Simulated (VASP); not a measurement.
Consider the following.

```
CELL_PARAMETERS angstrom
      0.00000     2.46769     2.46769
      2.46769     0.00000     2.46769
      2.46769     2.46769     0.00000
ATOMIC_POSITIONS crystal
  Eu 0.00000 0.00000 0.00000
  O  0.50000 0.50000 0.50000
```

The numbers are results of r2SCAN meta-GGA, VASP's PBE PAW potentials (set 64) (plane waves; VASP), not measurements. Settings: 600 eV cut-off, 8×8×8 Γ-centred mesh, Gaussian smearing of 0.050 eV, potentials Eu_2 O.

The 4f electrons are frozen in the core of the lanthanide potential, so 4f levels, which can set the real gap, and their magnetism are missing.

Each row applies one change to this cell, which was relaxed at other settings and keeps the small stress of the first row; at a fixed cut-off the stress holds a Pulay part, so it need not integrate to ΔE exactly. Stress is in GPa, positive when the cell is compressed; gaps are those on the k-mesh, and 0.00 means metallic.

```json
[
 {"change": "none", "ΔE (meV/atom)": "0.0", "σxx": "-0.21", "σyy": "-0.21", "σzz": "-0.21", "largest shear component, with its sign (GPa)": "0.00", "largest force (eV/Å)": "0.000", "gap (eV)": "3.14"},
 {"change": "uniaxial strain of -1.0 % along y", "ΔE (meV/atom)": "1.5", "σxx": "0.29", "σyy": "2.61", "σzz": "0.29", "largest shear component, with its sign (GPa)": "0.00", "largest force (eV/Å)": "0.000", "gap (eV)": "3.03"},
 {"change": "isotropic strain of -0.5 %", "ΔE (meV/atom)": "1.6", "σxx": "1.73", "σyy": "1.73", "σzz": "1.73", "largest shear component, with its sign (GPa)": "0.00", "largest force (eV/Å)": "0.000", "gap (eV)": "3.09"},
 {"change": "biaxial strain of +1.0 % in the xz plane", "ΔE (meV/atom)": "2.6", "σxx": "-3.18", "σyy": "-1.25", "σzz": "-3.18", "largest shear component, with its sign (GPa)": "0.00", "largest force (eV/Å)": "0.000", "gap (eV)": "3.12"},
 {"change": "uniaxial strain of +4.0 % along x", "ΔE (meV/atom)": "16.5", "σxx": "-8.56", "σyy": "-2.15", "σzz": "-2.15", "largest shear component, with its sign (GPa)": "0.00", "largest force (eV/Å)": "0.000", "gap (eV)": "3.09"},
 {"change": "isotropic strain of +4.0 %", "ΔE (meV/atom)": "72.4", "σxx": "-11.26", "σyy": "-11.26", "σzz": "-11.26", "largest shear component, with its sign (GPa)": "0.00", "largest force (eV/Å)": "0.000", "gap (eV)": "3.35"},
 {"change": "uniaxial strain of +0.5 % along y", "ΔE (meV/atom)": "0.2", "σxx": "-0.48", "σyy": "-1.50", "σzz": "-0.48", "largest shear component, with its sign (GPa)": "0.00", "largest force (eV/Å)": "0.000", "gap (eV)": "3.13"},
 {"change": "shear strain γ_xz = +2.0 %", "ΔE (meV/atom)": "1.0", "σxx": "-0.21", "σyy": "-0.24", "σzz": "-0.21", "largest shear component, with its sign (GPa)": "-1.14", "largest force (eV/Å)": "0.000", "gap (eV)": "3.12"},
 {"change": "shear strain γ_xy = -2.0 %", "ΔE (meV/atom)": "1.0", "σxx": "-0.21", "σyy": "-0.21", "σzz": "-0.24", "largest shear component, with its sign (GPa)": "1.14", "largest force (eV/Å)": "0.000", "gap (eV)": "3.12"}
]
```

Failed runs are left out, and for metals the shear rows, which the mesh's noise covers.

The compound is EuO in the rock salt structure.
